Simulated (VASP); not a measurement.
Elastic constants (GPa) of a crystal from PBEsol GGA, VASP's PBE PAW potentials (set 64) (VASP):

```tsv
	xx	yy	zz	yz	xz	xy
xx	220.0	53.3	47.1	0.0	0.0	0.0
yy	53.3	220.0	47.1	0.0	0.0	0.0
zz	47.1	47.1	116.6	0.0	0.0	0.0
yz	0.0	0.0	0.0	63.8	0.0	0.0
xz	0.0	0.0	0.0	0.0	63.8	0.0
xy	0.0	0.0	0.0	0.0	0.0	83.3
```

Finite-difference elastic constants of metals are sensitive to mesh and smearing; shear constants can be off by tens of GPa.

### Question
Work out the Voigt, Reuss and Hill moduli, Young's modulus and Poisson's ratio.

### Answer
All eigenvalues are positive (smallest 63.8 GPa), so the crystal is elastically stable. K_V = (C11+C22+C33+2(C12+C13+C23))/9 = (556.6 + 2×147.5)/9 = 94.6 GPa; G_V = (556.6 − 147.5 + 3×210.9)/15 = 69.5 GPa. From the compliances, K_R = 86.2 GPa and G_R = 65.7 GPa. Hill: K = 90.4 GPa, G = 67.6 GPa, E = 9KG/(3K+G) = 162.3 GPa, ν = (3K−2G)/(2(3K+G)) = 0.201. K/G = 1.34, below Pugh's 1.75; universal anisotropy A^U = 0.38.

### Question
With a density of 7.76 g/cm³, what are the mean sound speeds?

### Answer
v_l = √((K+4G/3)/ρ) = 4.82 km/s and v_t = √(G/ρ) = 2.95 km/s. The crystal is Zn (hcp), hexagonal.

The compound is Zn in the hcp structure. It was relaxed first, which changed the volume by -8 %.
